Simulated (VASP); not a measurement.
WS2 bilayer (two layers and vacuum): the band gap from VASP (plane waves, PAW) at several levels of theory. Gaps are without spin-orbit coupling. Each level names its cell: its own relaxed one, PBE's, or the starting one. A gap is the smallest over the k-mesh and a band path; hybrids may have named points in place of the path, and GW has the mesh alone.  The cell holds a wide vacuum, so values per volume refer to the whole cell.

```
level              band gap (eV)
-----------------  -------------
LDA (own cell)              1.33
PBEsol (own cell)           1.66
HSE06 (PBE cell)            2.18
```

The cell of the LDA (own cell) run:

```yaml
crystal:
  lattice:
    - [3.12784, 0.00000, 0.00000]
    - [-1.56392, 2.70879, 0.00000]
    - [0.00000, 0.00000, 22.32506]
  atoms:
    - { symbol: W, position: [0.33333, 0.66667, 0.63565] }
    - { symbol: W, position: [0.66667, 0.33333, 0.36435] }
    - { symbol: S, position: [0.33333, 0.66667, 0.29440] }
    - { symbol: S, position: [0.66667, 0.33333, 0.70560] }
    - { symbol: S, position: [0.66667, 0.33333, 0.56559] }
    - { symbol: S, position: [0.33333, 0.66667, 0.43441] }
```

Only levels that ran to the end are used. Left out are those held back, those with too coarse a band path, GW runs whose mesh misses a band edge, hybrids' fits of cells that aren't cubic and levels without matching references; a question may draw on a part of the rest.

The spacing between the two layers differs from cell to cell, as no dispersion correction was used, so the gaps differ by geometry as well as by functional. The bilayer is built from a database entry that may be metastable or hypothetical.
